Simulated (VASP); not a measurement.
# Zr5Cu5Ag6 in VASP: notebook

Runs on Zr5Cu5Ag6. Level: PBE. Tasks: single point.

All numbers are computed with VASP 6.6.1; they aren't measurements. Logs are shortened: lines on timing, memory, paths and dates and some standing lists are left out, and cuts for length are marked.

## Step 1: The cell of the first run

The cell holds a disordered packing, 16 atoms: a = 6.487 Å, b = 6.738 Å, c = 6.378 Å, α = 91.10°, β = 86.19°, γ = 87.90°.

## Step 2: Single point, PBE

File INCAR:

```
SYSTEM = Zr5Cu5Ag6
PREC = Accurate ; ENCUT = 520
EDIFF = 1E-6 ; ISMEAR = -1
SIGMA = 0.05 ; LREAL = Auto
LASPH = .TRUE. ; NELM = 100
ALGO = Normal ; ISIF = 2
LWAVE = .FALSE. ; LCHARG = .FALSE.
GGA = PE ; ISYM = 0
NBANDS = 104
```

File KPOINTS:

```
Automatic mesh
0
Gamma
  1 1 1
  0.25 0.25 0.25
```

File POSCAR:

```
Zr5Cu5Ag6
1.0
    6.4823510000      0.1220010000      0.2142500000
    0.1220010000      6.7363030000     -0.0651200000
    0.2142500000     -0.0651200000      6.3738650000
Ag Zr Cu
6 5 5
Direct
    0.7711698255      0.6517534891      0.2028328263
    0.0816654626      0.5226824078      0.9157761034
    0.8546681215      0.2356956174      0.7313799168
    0.3237310099      0.7380841800      0.1796404023
    0.3032394331      0.1770535074      0.7233505378
    0.5375014737      0.4841177350      0.8973812681
    0.0917794302      0.4267698311      0.4293777023
    0.3204127246      0.2171291882      0.1474458631
    0.5932953075      0.9893839176      0.4473966990
    0.6293042717      0.9179776453      0.8910367986
    0.0517385582      0.9431769426      0.4527000017
    0.0702509810      0.9320315801      0.9467570499
    0.8041371118      0.6515217104      0.6314524574
    0.5686274743      0.3996814557      0.4670225711
    0.3371723147      0.7209002412      0.6152306105
    0.8164419004      0.1985755545      0.1649083504
```

Potentials or basis: VASP PAW PBE potentials, release 64 (Ag, Zr_sv, Cu).

Run with:

```bash
cat potpaw_PBE.64/Ag/POTCAR potpaw_PBE.64/Zr_sv/POTCAR potpaw_PBE.64/Cu/POTCAR > POTCAR
mpirun -np 1 vasp_std > vasp.out
```

OUTCAR:

```text
SYSTEM = Zr5Cu5Ag6
   PREC = Accurate
   ENCUT = 520
   EDIFF = 1E-6
   ISMEAR = -1
   LREAL = Auto
   LASPH = .TRUE.
   NELM = 100
   ISIF = 2
   GGA = PE
   ISYM = 0

 ion  position               nearest neighbor table
   1  0.771  0.652  0.203-  14 2.73   2 2.74  13 2.76   6 2.79  10 2.88   9 2.89   4 2.95   7 2.99
                            16 3.06  12 3.16  11 3.20
   2  0.082  0.523  0.916-   1 2.74  12 2.76   3 2.76  13 2.77   4 2.80  15 2.84   5 2.90   6 2.95
                             8 3.00   7 3.15   7 3.36   6 3.56
   3  0.855  0.236  0.731-   6 2.75   7 2.75   2 2.76  16 2.78  14 2.80  10 2.81  11 2.84  12 2.86
                            13 2.90   5 2.92   9 3.07
   4  0.324  0.738  0.180-  12 2.62  11 2.72   6 2.73  15 2.79   2 2.80  10 2.93   1 2.95   7 3.04
                             9 3.06   8 3.24   8 3.51
   5  0.303  0.177  0.723-  12 2.65   8 2.72   9 2.75  14 2.79   6 2.86   2 2.90   3 2.92   7 2.92
                            11 2.93  10 2.96  15 3.13   8 3.68
   6  0.538  0.484  0.897-  13 2.64   4 2.73   3 2.75  15 2.78  14 2.78   8 2.79   1 2.79   5 2.86
                             2 2.95  10 3.01  16 3.19   2 3.56
   7  0.092  0.427  0.429-   8 2.61  13 2.61   3 2.75  15 2.87   5 2.92  16 2.98   1 2.99   4 3.04
                            14 3.12   2 3.15  11 3.28   2 3.36  11 3.48
   8  0.320  0.217  0.147-   7 2.61   5 2.72   6 2.79  12 2.89  14 2.96   2 3.00   9 3.08  10 3.15
                            11 3.19  16 3.23   4 3.24  16 3.27   4 3.51   5 3.68
   9  0.593  0.989  0.447-  16 2.69  15 2.69   5 2.75  14 2.76   1 2.89  10 2.90  13 2.92  11 2.98
                             4 3.06   3 3.07   8 3.08  11 3.54  10 3.56
  10  0.629  0.918  0.891-  13 2.60   3 2.81   1 2.88  16 2.90   9 2.90  12 2.91   4 2.93   5 2.96
                            15 3.00   6 3.01   8 3.15   9 3.56  11 3.79
  11  0.052  0.943  0.453-  15 2.62   4 2.72  13 2.80   3 2.84   5 2.93   9 2.98  16 2.99  12 3.16
                             8 3.19   1 3.20  12 3.22   7 3.28   7 3.48   9 3.54  10 3.79
  12  0.070  0.932  0.947-   4 2.62   5 2.65  16 2.69   2 2.76   3 2.86   8 2.89  10 2.91   1 3.16
                            11 3.16  11 3.22
  13  0.804  0.652  0.631-  14 2.58  10 2.60   7 2.61   6 2.64   1 2.76   2 2.77  11 2.80   3 2.90
                             9 2.92
  14  0.569  0.400  0.467-  13 2.58  15 2.71   1 2.73  16 2.73   9 2.76   6 2.78   5 2.79   3 2.80
                             8 2.96   7 3.12
  15  0.337  0.721  0.615-  11 2.62   9 2.69  14 2.71   6 2.78   4 2.79   2 2.84   7 2.87  10 3.00
                             5 3.13
  16  0.816  0.199  0.165-   9 2.69  12 2.69  14 2.73   3 2.78  10 2.90   7 2.98  11 2.99   1 3.06
                             6 3.19   8 3.23   8 3.27

IMPORTANT INFORMATION: All symmetrisations will be switched off!
NOSYMM: (Re-)initialisation of all symmetry stuff for point group C_1.

----------------------------------------------------------------------------------------

                                     Primitive cell

  volume of cell :     277.8931

  direct lattice vectors                    reciprocal lattice vectors
     6.482351000  0.122001000  0.214250000     0.154491227 -0.002848469 -0.005222144
     0.122001000  6.736303000 -0.065120000    -0.002848469  0.148516562  0.001613100
     0.214250000 -0.065120000  6.373865000    -0.005222144  0.001613100  0.157082695

  length of vectors
     6.487037983  6.737722387  6.377797325     0.154605704  0.148552634  0.157177752

  position of ions in fractional coordinates (direct lattice)
     0.771169826  0.651753489  0.202832826
     0.081665463  0.522682408  0.915776103
     0.854668121  0.235695617  0.731379917
     0.323731010  0.738084180  0.179640402
     0.303239433  0.177053507  0.723350538
     0.537501474  0.484117735  0.897381268
[... 8 lines left out ...]
     0.337172315  0.720900241  0.615230610
     0.816441900  0.198575555  0.164908350

  ion indices of the primitive-cell ions
   primitive index   ion index
                 1           1
                 2           2
                 3           3
                 4           4
                 5           5
                 6           6
[... 8 lines left out ...]
                15          15
                16          16

----------------------------------------------------------------------------------------

 KPOINTS: Automatic mesh

Automatic generation of k-mesh.
 Grid dimensions read from file:
 generate k-points for:    1    1    1

 Generating k-lattice:

  Cartesian coordinates                     Fractional coordinates (reciprocal lattice)
     0.154491227 -0.002848469 -0.005222144     1.000000000 -0.000000000  0.000000000
    -0.002848469  0.148516562  0.001613100    -0.000000000  1.000000000  0.000000000
    -0.005222144  0.001613100  0.157082695     0.000000000  0.000000000  1.000000000

  Length of vectors
     0.154605704  0.148552634  0.157177752

  Shift w.r.t. Gamma in fractional coordinates (k-lattice)
     0.250000000  0.250000000  0.250000000

 Subroutine IBZKPT returns following result:
 ===========================================

 Found      1 irreducible k-points:

 Following reciprocal coordinates:
            Coordinates               Weight
  0.250000  0.250000  0.250000      2.000000
   k-points           NKPTS =      1   k-points in BZ     NKDIM =      1   number of bands    NBANDS=    104
   number of dos      NEDOS =    301   number of ions     NIONS =     16
   total plane-waves  NPLWV = 115200
   dimension x,y,z NGX =    48 NGY =   50 NGZ =   48
   dimension x,y,z NGXF=    96 NGYF=  100 NGZF=   96
   ions per type =               6   5   5
   NGX,Y,Z   is equivalent  to a cutoff of  12.30, 12.34, 12.51 a.u.
   NGXF,Y,Z  is equivalent  to a cutoff of  24.60, 24.67, 25.02 a.u.
 SYSTEM =  Zr5Cu5Ag6
   PREC   = accura    normal or accurate (medium, high low for compatibility)
   ISTART =      0    job   : 0-new  1-cont  2-samecut
   ICHARG =      2    charge: 1-file 2-atom 10-const
   ISPIN  =      1    spin polarized calculation?
   LNONCOLLINEAR =      F non collinear calculations
   LSORBIT =      F    spin-orbit coupling
   LASPH  =      T    aspherical Exc in radial PAW
   ENCUT  =  520.0 eV  38.22 Ry    6.18 a.u.  12.06 12.53 11.86*2*pi/ulx,y,z
   NELM   =    100;   NELMIN=  2; NELMDL= -5     # of ELM steps
   EDIFF  = 0.1E-05   stopping-criterion for ELM
   LREAL  =      T    real-space projection
   EDIFFG = 0.1E-04   stopping-criterion for IOM
   NSW    =      0    number of steps for IOM
   IBRION =     -1    ionic relax: 0-MD 1-quasi-New 2-CG
   NFREE  =      0    steps in history (QN), initial steepest desc. (CG)
   ISIF   =      2    stress and relaxation
   ISYM   =      0    0-nonsym 1-usesym 2-fastsym
   POTIM  = 0.5000    time-step for ionic-motion
   TEBEG  =    0.0;   TEEND  =   0.0 temperature during run
   PSTRESS=    0.0 pullay stress
   NELECT =     181.0000    total number of electrons
   NUPDOWN=      -1.0000    fix difference up-down
   EMIN   =  10.00;   EMAX   =-10.00  energy-range for DOS
   EFERMI =   0.00;   METHOD = LEGACY
   ISMEAR =    -1;   SIGMA  =   0.05  broadening in eV -4-tet -1-fermi 0-gaus
   EFERMI_NEDOS =   21; number of points for ismear=-14 and -15
   IALGO  =     38    algorithm
   IMIX   =      4    mixing-type and parameters
     AMIX     =   0.40;   BMIX     =  1.00
     AMIX_MAG =   1.60;   BMIX_MAG =  1.00
  volume/ion in A,a.u.               =      17.37       117.21
  Fermi-wavevector in a.u.,A,eV,Ry     =   1.419085  2.681682 27.399446  2.013802
  Thomas-Fermi vector in A             =   2.540143
   LORBIT       =      0    0 simple, 1 ext, 2 COOP (PROOUT), +10 PAW based schemes
   GGA     = PE    functional components
   LHFCALC =     F    Hartree Fock is set to
   AEXX    =    0.0000 exact exchange contribution
   IVDW    =     0    specifies the selected vdW correction
   LEPSILON=     F    determine dielectric tensor
   LRPA    =     F    only Hartree local field effects (RPA)
 non-spin polarized calculation
  energy-cutoff  :      520.00
  volume of cell :      277.89
 maximum number of plane-waves:      7489
 NGX is ok and might be reduce to    48
   NGX = 25   NGY = 25   NGZ = 23

 number of electron     181.0000014 magnetization

 Free energy of the ion-electron system (eV)
  ---------------------------------------------------
  ext. energy  EPLUGINS =         0.00000000
  ---------------------------------------------------
  free energy    TOTEN  =       -76.06805971 eV

  energy without entropy =      -75.97761979  energy(sigma->0) =      -76.02283975

 E-fermi :   8.6920     XC(G=0): -11.8315

 val. band max:        8.3430830841   @ k =   0.2500   0.2500   0.2500
 cond. band min:       8.7014443594   @ k =   0.2500   0.2500   0.2500
 fundamental gap:      0.3583612753
 Fermi energy:         8.6920375881

 k-point     1 :       0.2500    0.2500    0.2500
  band No.  band energies     occupation
      1     -40.4416      2.00000
      2     -40.3670      2.00000
      3     -40.3052      2.00000
      4     -40.1209      2.00000
      5     -40.0240      2.00000
      6     -18.9343      2.00000
[... 94 lines left out ...]
    101      10.4934      0.00000
    102      10.6865      0.00000
 [bands above 102 left out]

------------------------ aborting loop because EDIFF is reached ----------------------------------------

  FORCE on cell =-STRESS in cart. coord.  units (eV):
  Direction    XX          YY          ZZ          XY          YZ          ZX
  --------------------------------------------------------------------------------------
  -------------------------------------------------------------------------------------
  Total        4.5769677      6.9921364      8.5032597     -0.5705769      2.3340241     -2.8485535
  in kB       26.3882550     40.3127772     49.0250753     -3.2896295     13.4566872    -16.4231784
  external PRESSURE =      38.5753692 kB  Pullay stress =       0.0000000 kB

 VOLUME and BASIS-vectors are now :
 -----------------------------------------------------------------------------
  energy-cutoff  :      520.00
  volume of cell :      277.89
      direct lattice vectors                 reciprocal lattice vectors
     6.482351000  0.122001000  0.214250000     0.154491227 -0.002848469 -0.005222144
     0.122001000  6.736303000 -0.065120000    -0.002848469  0.148516562  0.001613100
     0.214250000 -0.065120000  6.373865000    -0.005222144  0.001613100  0.157082695

 POSITION                                       TOTAL-FORCE (eV/Angst)
 -----------------------------------------------------------------------------------
      5.12196      4.47128      1.41561         0.013279     -0.090049      0.281497
      0.78936      3.47127      5.82049         0.115093      0.208038     -0.197313
      5.72571      1.64436      4.82948        -0.320214      0.160255      0.229258
      2.22707      4.99976      1.16630         0.577715     -0.278056      0.428732
      2.14228      1.18258      4.66398        -0.365007      0.324221     -0.725882
      3.73560      3.26830      5.80342         0.162660     -0.295662     -0.581895
[... 8 lines left out ...]
      2.40543      4.85727      3.94669         0.355206     -0.364793      0.311662
      5.35202      1.42653      1.21309         0.040810      0.226834      0.106641
 -----------------------------------------------------------------------------------
    total drift:                                0.001592     -0.004617     -0.001809

  FREE ENERGIE OF THE ION-ELECTRON SYSTEM (eV)
  ---------------------------------------------------
  free  energy   TOTEN  =       -76.0680597067 eV

  energy  without entropy=      -75.9776197946  energy(sigma->0) =      -76.02283975
```

Run time: 2.2 min. Hardware: 1 thread of AMD EPYC 7R43 (Zen 3), shared host; peak memory 0.3 GiB.

What came out:

```yaml
Free_energy: -76.0681 eV
Pressure: 3.9 GPa
Largest_force: 0.993 eV/Å
Band_gap_on_the_k_mesh: zero (an odd number of electrons rules out a gap without spin polarisation)
```

Forces in eV/Å, atoms in the order of the input:
```
Ag   0.013 -0.090  0.281
Ag   0.115  0.208 -0.197
Ag  -0.320  0.160  0.229
Ag   0.578 -0.278  0.429
Ag  -0.365  0.324 -0.726
Ag   0.163 -0.296 -0.582
Zr  -0.144  0.013 -0.308
Zr   0.454 -0.197  0.813
Zr   0.166 -0.328 -0.866
Zr  -0.326  0.224  0.911
Zr  -0.319  0.507  0.007
Cu  -0.424 -0.158 -0.192
Cu   0.080 -0.067 -0.106
Cu  -0.067  0.115 -0.111
Cu   0.355 -0.365  0.312
Cu   0.041  0.227  0.107
```

Caveat: the k points lie up to 0.99 Å⁻¹ apart, too coarse for converged energies and pressures of a metal; the atoms stand as in a frame of molecular dynamics.

## Step 3: Single point, PBE

File INCAR:

```
PREC = Accurate
ENCUT = 520
EDIFF = 1E-6
ISMEAR = -1
SIGMA = 0.05
LREAL = Auto
LASPH = T
NELM = 100
ALGO = Normal
ISIF = 2
LWAVE = F
LCHARG = F
GGA = PE
ISYM = 0
NBANDS = 104
```

KPOINTS is that of step 2.

File POSCAR:

```
Zr5Cu5Ag6
1.0
    6.4823510000      0.1220010000      0.2142500000
    0.1220010000      6.7363030000     -0.0651200000
    0.2142500000     -0.0651200000      6.3738650000
Ag Zr Cu
6 5 5
Direct
    0.7821946620      0.6548854321      0.2173254270
    0.0855509314      0.5267522593      0.9104902316
    0.8572391998      0.2243844870      0.7205763566
    0.3495229807      0.7101896489      0.2089498681
    0.2918801506      0.1860625564      0.7021871457
    0.5403928432      0.4780451677      0.8876775920
    0.0683678069      0.4221762572      0.4073883453
    0.3485425577      0.1997564971      0.1492756593
    0.6097767171      0.9861317288      0.4328085450
    0.6075458297      0.9180452816      0.8828529338
    0.0686797762      0.9452196160      0.4427017295
    0.1052742813      0.9098064039      0.9613202630
    0.7868647303      0.6489685270      0.6354717369
    0.5680297587      0.4061799035      0.4343074507
    0.3239484980      0.7079970083      0.6256512806
    0.8317135905      0.2076016158      0.1514631045
```

Potentials or basis: VASP PAW PBE potentials, release 64 (Ag, Zr_sv, Cu).

Run with:

```bash
cat potpaw_PBE.64/Ag/POTCAR potpaw_PBE.64/Zr_sv/POTCAR potpaw_PBE.64/Cu/POTCAR > POTCAR
mpirun -np 1 vasp_std > vasp.out
```

Wall time 2.4 min (1 thread of AMD EPYC 7R43 (Zen 3), shared host); peak memory 0.31 GiB.

It converged, with:

| Property | Result |
| --- | --- |
| Free energy | -75.8312 eV |
| Pressure | 4.4 GPa |
| Largest force | 1.340 eV/Å |
| Band gap on the k mesh | zero (an odd number of electrons rules out a gap without spin polarisation) |

Forces in eV/Å, atoms in the order of the input:
```
Ag  -0.115  0.192 -1.087
Ag  -0.146 -0.337 -0.043
Ag  -0.427  0.321  0.573
Ag   0.268 -0.300 -0.359
Ag   0.367  0.215 -0.032
Ag   0.084 -0.506 -0.102
Zr   0.738 -0.281  0.376
Zr  -0.524  0.685 -0.327
Zr  -0.429  0.189  0.106
Zr   0.230 -0.212  1.302
Zr  -0.606  0.065 -0.185
Cu  -0.458  0.369 -0.272
Cu   0.699  0.107 -0.354
Cu  -0.002 -0.174  0.531
Cu   0.595 -0.190  0.016
Cu  -0.273 -0.143 -0.143
```

Stress tensor (GPa, compression positive):
```
 3.66  0.00 -0.16
 0.00  4.89  1.68
-0.16  1.68  4.66
```

Levels at points of the mesh, in eV from the Fermi level:
| k point | band 87 | band 88 | band 89 | band 90 | band 91 | band 92 | band 93 | band 94 |
| --- | --- | --- | --- | --- | --- | --- | --- | --- |
| (0.25, 0.25, 0.25) | -0.88 | -0.71 | -0.49 | -0.19 | 0.01 | 0.15 | 0.24 | 0.42 |

Caveat: the k points lie up to 0.99 Å⁻¹ apart, too coarse for converged energies and pressures of a metal; the atoms stand as in a frame of molecular dynamics.
